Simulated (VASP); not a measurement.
# Na5Ga in VASP: relaxation of the atoms with PBE

Aim: the relaxation of the atoms of Na5Ga with PBE.

Everything below comes from runs of VASP 6.6.1. Logs are shortened: lines on timing, memory, paths and dates and some standing lists are left out, and cuts for length are marked.

## Step 1: The cell of the first run

The cell holds a slab with vacuum, 6 atoms: a = 3.663 Å, b = 3.663 Å, c = 30.964 Å, α = 90.00°, β = 90.00°, γ = 70.53°.

## Step 2: Relaxation of the atoms, PBE

Contents of INCAR:

```
SYSTEM = Na5Ga
ALGO = Normal ; DIPOL = 0.5 0.5 0.504
EDIFF = 1E-6 ; EDIFFG = -0.01
ENCUT = 520 ; GGA = PE
IBRION = 2 ; IDIPOL = 3
ISIF = 2 ; ISMEAR = -1
KPAR = 4 ; LASPH = .True.
LCHARG = .False. ; LDIPOL = .True.
LREAL = .False. ; LWAVE = .False.
NELM = 60 ; NSW = 80
PREC = Accurate ; SIGMA = 0.1
```

Contents of KPOINTS:

```
k-points
0
Gamma
  8 8 1
  0 0 0
```

Contents of POSCAR:

```
Na5Ga
1.0
    2.9910616844     -2.1150000000      0.0000000000
    2.9910616844      2.1150000000      0.0000000000
    0.0000000000      0.0000000000     30.9642467377
Na Ga
5 1
Selective dynamics
Direct
    0.0000000000      0.0000000000      0.2680510871  F F F
    0.5000000000      0.5000000000      0.3646483565  F F F
    0.0000000000      0.0000000000      0.4612456260  F F F
    0.5000000000      0.5000000000      0.5578428954  T T T
    0.0000000000      0.0000000000      0.6544401648  T T T
    0.3400000000      0.3400000000      0.7202906262  T T T
```

Potentials or basis: VASP PAW PBE potentials, release 64 (Na_pv, Ga_d).

The run is started by

```bash
> cat potpaw_PBE.64/Na_pv/POTCAR potpaw_PBE.64/Ga_d/POTCAR > POTCAR
> mpirun -np 4 vasp_std > vasp.out
```

OUTCAR:

```text
SYSTEM = Na5Ga
   EDIFF = 1E-6
   EDIFFG = -0.01
   ENCUT = 520
   GGA = PE
   IBRION = 2
   ISIF = 2
   ISMEAR = -1
   LASPH = .True.
   LREAL = .False.
   NELM = 60
   NSW = 80
   PREC = Accurate

 ion  position               nearest neighbor table
   1  0.000  0.000  0.268-
   2  0.500  0.500  0.365-
   3  0.000  0.000  0.461-
   4  0.500  0.500  0.558-
   5  0.000  0.000  0.654-
   6  0.340  0.340  0.720-

  LATTYP: Found a base centered orthorhombic cell.
 ALAT       =     4.2300000000
 B/A-ratio  =     1.4142135624
 C/A-ratio  =     7.3201528931

  Lattice vectors:

 A1 = (  -2.9910616844,  -2.1150000000,   0.0000000000)
 A2 = (   2.9910616844,  -2.1150000000,   0.0000000000)
 A3 = (   0.0000000000,   0.0000000000,  30.9642467377)

Analysis of symmetry for initial positions (statically):
=====================================================================
 Subroutine PRICEL returns:
 Original cell was already a primitive cell.

 Routine SETGRP: Setting up the symmetry group for a
 base centered orthorhombic supercell.

 Subroutine GETGRP returns: Found  2 space group operations
 (whereof  2 operations were pure point group operations)
 out of a pool of  8 trial point group operations.

The static configuration has the point symmetry C_1h.

Analysis of symmetry for dynamics (positions and initial velocities):
=====================================================================
 Subroutine PRICEL returns:
 Original cell was already a primitive cell.

 Routine SETGRP: Setting up the symmetry group for a
 base centered orthorhombic supercell.

 Subroutine GETGRP returns: Found  2 space group operations
 (whereof  2 operations were pure point group operations)
 out of a pool of  8 trial point group operations.

The dynamic configuration has the point symmetry C_1h.

Analysis of constrained symmetry for selective dynamics:
=====================================================================
 Subroutine PRICEL returns:
 Original cell was already a primitive cell.

 Routine SETGRP: Setting up the symmetry group for a
 base centered orthorhombic supercell.

 Subroutine GETGRP returns: Found  2 space group operations
 (whereof  2 operations were pure point group operations)
 out of a pool of  8 trial point group operations.

The constrained configuration has the point symmetry C_1h.

 Subroutine INISYM returns: Found  2 space group operations
 (whereof  2 operations are pure point group operations),
 and found     1 'primitive' translations

----------------------------------------------------------------------------------------

                                     Primitive cell

  volume of cell :     391.7656

  direct lattice vectors                    reciprocal lattice vectors
     2.991061684 -2.115000000  0.000000000     0.167164724 -0.236406619  0.000000000
     2.991061684  2.115000000  0.000000000     0.167164724  0.236406619  0.000000000
     0.000000000  0.000000000 30.964246738     0.000000000  0.000000000  0.032295312

  length of vectors
     3.663287458  3.663287458 30.964246738     0.289537795  0.289537795  0.032295312

  position of ions in fractional coordinates (direct lattice)
     0.000000000  0.000000000  0.268051087
     0.500000000  0.500000000  0.364648356
     0.000000000  0.000000000  0.461245626
     0.500000000  0.500000000  0.557842895
     0.000000000  0.000000000  0.654440165
     0.340000000  0.340000000  0.720290626

  ion indices of the primitive-cell ions
   primitive index   ion index
                 1           1
                 2           2
                 3           3
                 4           4
                 5           5
                 6           6

----------------------------------------------------------------------------------------

 KPOINTS: k-points

Automatic generation of k-mesh.
 Grid dimensions read from file:
 generate k-points for:    8    8    1

 Generating k-lattice:

  Cartesian coordinates                     Fractional coordinates (reciprocal lattice)
     0.020895590 -0.029550827  0.000000000     0.125000000 -0.000000000  0.000000000
     0.020895590  0.029550827  0.000000000    -0.000000000  0.125000000  0.000000000
     0.000000000  0.000000000  0.032295312     0.000000000  0.000000000  1.000000000

  Length of vectors
     0.036192224  0.036192224  0.032295312

  Shift w.r.t. Gamma in fractional coordinates (k-lattice)
     0.000000000  0.000000000  0.000000000

 Subroutine IBZKPT returns following result:
 ===========================================

 Found     21 irreducible k-points:

 Following reciprocal coordinates:
            Coordinates               Weight
  0.000000  0.000000  0.000000      1.000000
  0.125000  0.000000  0.000000      4.000000
  0.250000  0.000000  0.000000      4.000000
  0.375000  0.000000  0.000000      4.000000
  0.500000  0.000000  0.000000      2.000000
  0.125000  0.125000  0.000000      2.000000
[... 13 lines left out ...]
 -0.375000  0.375000  0.000000      2.000000
  0.500000  0.500000  0.000000      1.000000
   k-points           NKPTS =     21   k-points in BZ     NKDIM =     21   number of bands    NBANDS=     28
   number of dos      NEDOS =    301   number of ions     NIONS =      6
   total plane-waves  NPLWV = 188160
   dimension x,y,z NGX =    28 NGY =   28 NGZ =  240
   dimension x,y,z NGXF=    56 NGYF=   56 NGZF=  480
   ions per type =               5   1
   NGX,Y,Z   is equivalent  to a cutoff of  12.71, 12.71, 12.89 a.u.
   NGXF,Y,Z  is equivalent  to a cutoff of  25.41, 25.41, 25.77 a.u.
 SYSTEM =  Na5Ga
   PREC   = accura    normal or accurate (medium, high low for compatibility)
   ISTART =      0    job   : 0-new  1-cont  2-samecut
   ICHARG =      2    charge: 1-file 2-atom 10-const
   ISPIN  =      1    spin polarized calculation?
   LNONCOLLINEAR =      F non collinear calculations
   LSORBIT =      F    spin-orbit coupling
   LASPH  =      T    aspherical Exc in radial PAW
   ENCUT  =  520.0 eV  38.22 Ry    6.18 a.u.   6.81  6.81 57.57*2*pi/ulx,y,z
   NELM   =     60;   NELMIN=  2; NELMDL= -5     # of ELM steps
   EDIFF  = 0.1E-05   stopping-criterion for ELM
   LREAL  =      F    real-space projection
   EDIFFG = -.1E-01   stopping-criterion for IOM
   NSW    =     80    number of steps for IOM
   IBRION =      2    ionic relax: 0-MD 1-quasi-New 2-CG
   NFREE  =      1    steps in history (QN), initial steepest desc. (CG)
   ISIF   =      2    stress and relaxation
   ISYM   =      2    0-nonsym 1-usesym 2-fastsym
   POTIM  = 0.5000    time-step for ionic-motion
   TEBEG  =    0.0;   TEEND  =   0.0 temperature during run
   PSTRESS=    0.0 pullay stress
   NELECT =      48.0000    total number of electrons
   NUPDOWN=      -1.0000    fix difference up-down
   EMIN   =  10.00;   EMAX   =-10.00  energy-range for DOS
   EFERMI =   0.00;   METHOD = LEGACY
   ISMEAR =    -1;   SIGMA  =   0.10  broadening in eV -4-tet -1-fermi 0-gaus
   EFERMI_NEDOS =   21; number of points for ismear=-14 and -15
   IALGO  =     38    algorithm
   IMIX   =      4    mixing-type and parameters
     AMIX     =   0.40;   BMIX     =  1.00
     AMIX_MAG =   1.60;   BMIX_MAG =  1.00
  volume/ion in A,a.u.               =      65.29       440.63
  Fermi-wavevector in a.u.,A,eV,Ry     =   0.813105  1.536545  8.995346  0.661139
  Thomas-Fermi vector in A             =   1.922769
   LORBIT       =      0    0 simple, 1 ext, 2 COOP (PROOUT), +10 PAW based schemes
   GGA     = PE    functional components
   LHFCALC =     F    Hartree Fock is set to
   AEXX    =    0.0000 exact exchange contribution
   IVDW    =     0    specifies the selected vdW correction
   LEPSILON=     F    determine dielectric tensor
   LRPA    =     F    only Hartree local field effects (RPA)
 conjugate gradient relaxation of ions
 non-spin polarized calculation
  energy-cutoff  :      520.00
  volume of cell :      391.77
 maximum number of plane-waves:     10620
   NGX = 13   NGY = 13   NGZ =115

--------------------------------------- Ionic step        1  -------------------------------------------

 number of electron      48.0000004 magnetization

 Free energy of the ion-electron system (eV)
  ---------------------------------------------------
  ext. energy  EPLUGINS =         0.00000000
  ---------------------------------------------------
  free energy    TOTEN  =        -8.42426126 eV

  energy without entropy =       -8.31776375  energy(sigma->0) =       -8.37101251

------------------------ aborting loop because EDIFF is reached ----------------------------------------

  FORCE on cell =-STRESS in cart. coord.  units (eV):
  Direction    XX          YY          ZZ          XY          YZ          ZX
  --------------------------------------------------------------------------------------
  -------------------------------------------------------------------------------------
  Total       -1.1458710     -1.3090456      0.5291186      0.0000000      0.0000000      0.4576831
  in kB       -4.6861918     -5.3535161      2.1639006      0.0000000      0.0000000      1.8717560
  external PRESSURE =      -2.6252691 kB  Pullay stress =       0.0000000 kB
[... 101 lines left out ...]
  FREE ENERGIE OF THE ION-ELECTRON SYSTEM (eV)
  ---------------------------------------------------
  free  energy   TOTEN  =        -8.4740947544 eV

  energy  without entropy=       -8.3676460909  energy(sigma->0) =       -8.42087042

[... ionic steps 4 to 13 ...]

--------------------------------------- Ionic step       14  -------------------------------------------

 number of electron      48.0000006 magnetization

------------------------ aborting loop because EDIFF is reached ----------------------------------------
[... 75 lines left out ...]
--------------------------------------- Ionic step       16  -------------------------------------------

 number of electron      48.0000016 magnetization

 dipolmoment           0.000000      0.000000      0.070204 electrons x Angstroem

 Free energy of the ion-electron system (eV)
  ---------------------------------------------------
  ext. energy  EPLUGINS =         0.00000000
  ---------------------------------------------------
  free energy    TOTEN  =        -8.50496365 eV

  energy without entropy =       -8.39996768  energy(sigma->0) =       -8.45246567

 E-fermi :  -1.1651     XC(G=0):  -4.2149

 val. band max:       -1.1997936816   @ k =   0.1250   0.1250   0.0000
 cond. band min:      -1.1595711573   @ k =   0.3750   0.1250   0.0000
 fundamental gap:      0.0402225242
 Fermi energy:        -1.1651472009

 k-point     1 :       0.0000    0.0000    0.0000
  band No.  band energies     occupation
      1     -26.3361      2.00000
      2     -26.3073      2.00000
      3     -26.3061      2.00000
      4     -26.1348      2.00000
      5     -26.1291      2.00000
      6     -26.1213      2.00000
[... 640 lines left out ...]
     27       0.6640      0.00000
     28       0.7064      0.00000

------------------------ aborting loop because EDIFF is reached ----------------------------------------

 vacuum level on the upper side and lower side of the slab       (xc-potential included)         0.479        -0.511

  FORCE on cell =-STRESS in cart. coord.  units (eV):
  Direction    XX          YY          ZZ          XY          YZ          ZX
  --------------------------------------------------------------------------------------
  -------------------------------------------------------------------------------------
  Total       -1.8457774     -1.3805322     -0.0604431      0.0000000      0.0000000      0.0184828
  in kB       -7.5485519     -5.6458698     -0.2471899      0.0000000      0.0000000      0.0755880
  external PRESSURE =      -4.4805372 kB  Pullay stress =       0.0000000 kB
[... 21 lines left out ...]
  FREE ENERGIE OF THE ION-ELECTRON SYSTEM (eV)
  ---------------------------------------------------
  free  energy   TOTEN  =        -8.5049636505 eV

  energy  without entropy=       -8.3999676828  energy(sigma->0) =       -8.45246567

 reached required accuracy - stopping structural energy minimisation

 vacuum level on the upper side and lower side of the slab         2.700         1.694
```

It took 15 min on 4 MPI ranks of Intel Xeon Platinum 8488C (Sapphire Rapids), shared host; peak memory 0.59 GiB.

Results:

```
Free energy               : -8.5050 eV
Energy gained by relaxing : 13.5 meV/atom
Ionic steps               : 16
Band gap on the k mesh    : zero (band 24 reaches 0.14 eV, above the bottom of band 25 at -2.38 eV)
```

The path:
```tsv
step	energy change (eV)	largest force on free atoms (eV/Å)	pressure (GPa)
1	0.0000	0.4296	-0.26
2	-0.0161	0.3601	-0.29
3	-0.0498	0.2035	-0.35
4	-0.0673	0.1099	-0.45
5	-0.0680	0.0877	-0.44
6	-0.0681	0.0831	-0.43
7	-0.0698	0.0741	-0.43
8	-0.0740	0.0505	-0.44
9	-0.0778	0.0334	-0.43
10	-0.0779	0.0331	-0.43
11	-0.0788	0.0225	-0.44
12	-0.0796	0.0170	-0.46
13	-0.0797	0.0244	-0.46
14	-0.0802	0.0162	-0.46
15	-0.0807	0.0143	-0.45
16	-0.0807	0.0086	-0.45
```

Final structure:
```
CELL_PARAMETERS angstrom
2.99106 -2.11500 0.00000
2.99106 2.11500 0.00000
0.00000 0.00000 30.96425
ATOMIC_POSITIONS crystal
Na 0.00000 0.00000 0.26805
Na 0.50000 0.50000 0.36465
Na 0.00000 0.00000 0.46125
Na 0.49778 0.49778 0.55589
Na 0.95421 0.95421 0.65197
Ga 0.38804 0.38804 0.72664
```
